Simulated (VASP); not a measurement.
These are PBEsol GGA with spin-orbit coupling, VASP's PBE PAW potentials (set 64) (plane waves; VASP 6.6.1) values and carry that method's errors.

The input files of a VASP run:

**INCAR**
```
NELM = 100   # most electronic steps
LMAXMIX = 6   # l cut-off of mixed one-centre charges
GGA_COMPAT = F
ENCUT = 400   # plane-wave cut-off (eV)
ALGO = Normal
ISMEAR = 0   # Gaussian
LREAL = F   # projection in real space or not
SYSTEM = Si2W
PREC = Accurate
MAGMOM = 9*0
GGA = PS   # PBEsol
LSORBIT = T
LASPH = T   # aspherical one-centre terms
EDIFF = 1E-6   # SCF stop (eV)
SIGMA = 0.05   # width (eV)
LCHARG = F
LWAVE = F
```

KPOINTS_OPT:
```
k-points along high-symmetry lines
5
Line-mode
Reciprocal
  0.000000   0.000000   0.000000 ! GAMMA
  0.000000   0.000000   0.500000 ! X

  0.000000   0.000000   0.500000 ! X
  0.250000   0.250000   0.250000 ! P

  0.250000   0.250000   0.250000 ! P
  0.000000   0.500000   0.000000 ! N

  0.000000   0.500000   0.000000 ! N
  0.000000   0.000000   0.000000 ! GAMMA

  0.000000   0.000000   0.000000 ! GAMMA
  0.500000   0.500000  -0.500000 ! M

  0.500000   0.500000  -0.500000 ! M
  0.292118   0.707882  -0.292118 ! S

 -0.292118   0.292118   0.292118 ! S_0
  0.000000   0.000000   0.000000 ! GAMMA

  0.000000   0.000000   0.500000 ! X
 -0.084236   0.084236   0.500000 ! R

  0.500000   0.500000  -0.084236 ! G
  0.500000   0.500000  -0.500000 ! M
```

File POSCAR:
```
Si2W
1
   -1.6017021025     1.6017021025     3.9110815777
    1.6017021025    -1.6017021025     3.9110815777
    1.6017021025     1.6017021025    -3.9110815777
Si W
2 1
Direct
  0.3344775792   0.3344775792   0.0000000000
  0.6655224208   0.6655224208   0.0000000000
  0.0000000000   0.0000000000   0.0000000000
```

File KPOINTS:
```
Automatic mesh
0
Gamma
12 12 12
0 0 0
```

POTCAR, in this order: Si W_sv (PBE.64 set). Program: vasp_ncl.

The resulting files:

File OSZICAR:
```
       N       E                     dE             d eps       ncg     rms          rms(c)
DAV:   1     0.158469911998E+03    0.15847E+03   -0.96179E+03 10276   0.124E+03
DAV:   2    -0.202789913898E+02   -0.17875E+03   -0.17241E+03 10890   0.370E+02
DAV:   3    -0.281750592777E+02   -0.78961E+01   -0.76831E+01 12508   0.723E+01
DAV:   4    -0.283030946768E+02   -0.12804E+00   -0.12751E+00 12116   0.883E+00
DAV:   5    -0.283048361127E+02   -0.17414E-02   -0.17407E-02 11724   0.112E+00    0.264E+01
DAV:   6    -0.275400220619E+02    0.76481E+00   -0.33421E+00 11584   0.156E+01    0.937E+00
DAV:   7    -0.274458591215E+02    0.94163E-01   -0.22771E-01 11116   0.334E+00    0.470E+00
DAV:   8    -0.274220241093E+02    0.23835E-01   -0.34334E-02 11712   0.164E+00    0.103E+00
DAV:   9    -0.274210812345E+02    0.94287E-03   -0.21543E-03 12470   0.354E-01    0.246E-01
DAV:  10    -0.274207604501E+02    0.32078E-03   -0.25392E-04 11684   0.157E-01    0.107E-01
DAV:  11    -0.274207272605E+02    0.33190E-04   -0.80995E-05 11514   0.862E-02    0.375E-02
DAV:  12    -0.274207262165E+02    0.10440E-05   -0.52419E-06 11476   0.195E-02    0.942E-03
DAV:  13    -0.274207260030E+02    0.21348E-06   -0.56226E-07  6600   0.674E-03
   1 F= -.27420726E+02 E0= -.27420612E+02  d E =-.228277E-03  mag=    -0.0000     0.0000     0.0000
       N       E                     dE             ncg
```

OUTCAR:
```
------------------------ aborting loop because EDIFF is reached ----------------------------------------
  FORCE on cell =-STRESS in cart. coord.  units (eV):
  Direction    XX          YY          ZZ          XY          YZ          ZX
  --------------------------------------------------------------------------------------
  Total        0.0705590      0.0705590      0.0391151      0.0000000      0.0000000      0.0000000
  in kB        2.8167125      2.8167125      1.5614736      0.0000000      0.0000000      0.0000000
  external PRESSURE =       2.3982995 kB  Pullay stress =       0.0000000 kB
  volume of cell :       40.13
      direct lattice vectors                 reciprocal lattice vectors
    -1.601702103  1.601702103  3.911081578     0.000000000  0.312167911  0.127841874
     1.601702103 -1.601702103  3.911081578     0.312167911  0.000000000  0.127841874
     1.601702103  1.601702103 -3.911081578     0.312167911  0.312167911  0.000000000
 POSITION                                       TOTAL-FORCE (eV/Angst)
 -----------------------------------------------------------------------------------
      0.00000      0.00000      2.61634        -0.000000     -0.000000     -0.023388
      0.00000      0.00000      5.20582        -0.000000     -0.000000      0.023388
      0.00000      0.00000      0.00000         0.000000      0.000000      0.000000
 -----------------------------------------------------------------------------------
    total drift:                               -0.000000      0.000000     -0.000000
  FREE ENERGIE OF THE ION-ELECTRON SYSTEM (eV)
  ---------------------------------------------------
  free  energy   TOTEN  =       -27.4207260030 eV

  energy  without entropy=      -27.4204977255  energy(sigma->0) =      -27.42061186

 Ion:    1  E_soc:     -0.0010778

 Ion:    2  E_soc:     -0.0010778

 Ion:    3  E_soc:     -1.5414675
```
(Selected blocks of OUTCAR.)

OUTCAR:
```
 val. band max:       11.9079288133   @ k =  -0.3333  -0.4167   0.3333

 cond. band min:      12.0409658687   @ k =  -0.4167  -0.4167   0.3333


 Fermi energy:        12.0253929182

 k-point     1 :       0.0000    0.0000    0.0000
  band No.  band energies     occupation
      1     -61.8429      1.00000
      2     -61.8429      1.00000
      3     -31.9814      1.00000
      4     -31.9814      1.00000
      5     -23.3511      1.00000
      6     -23.3511      1.00000
      7     -23.3033      1.00000
      8     -23.3033      1.00000
      9      -2.1678      1.00000
     10      -2.1678      1.00000
     11       5.0503      1.00000
     12       5.0503      1.00000
     13       8.2361      1.00000
     14       8.2361      1.00000
     15       8.5344      1.00000
     16       8.5344      1.00000
     17       9.0345      1.00000
     18       9.0345      1.00000
     19       9.1939      1.00000
     20       9.1939      1.00000
     21      12.5979      0.00000
     22      12.5979      0.00000
     23      14.5709      0.00000
     24      14.5709      0.00000
     25      14.8440      0.00000
     26      14.8440      0.00000
     27      15.1390      0.00000
     28      15.1390      0.00000
     29      15.3258      0.00000
     30      15.3258      0.00000

 k-point     2 :       0.0833    0.0000    0.0000
  band No.  band energies     occupation
      1     -61.8423      1.00000
      2     -61.8423      1.00000
      3     -31.9837      1.00000
      4     -31.9837      1.00000
      5     -23.3543      1.00000
      6     -23.3543      1.00000
      7     -23.3117      1.00000
      8     -23.3117      1.00000
      9      -2.0332      1.00000
     10      -2.0332      1.00000
     11       5.0644      1.00000
     12       5.0644      1.00000
     13       7.8165      1.00000
     14       7.8165      1.00000
     15       8.5415      1.00000
     16       8.5415      1.00000
     17       9.1710      1.00000
     18       9.1710      1.00000
...
```

The structure comes from a measured Si2W entry (I4/mmm) of the Crystallography Open Database, whose conditions weren't checked. It was relaxed first. The run gives a metal: with 22 electrons, only 20 states are filled at Γ. The lines "val. band max" and "cond. band min" are just the mesh's levels next to the Fermi energy, not the edges of a band gap.
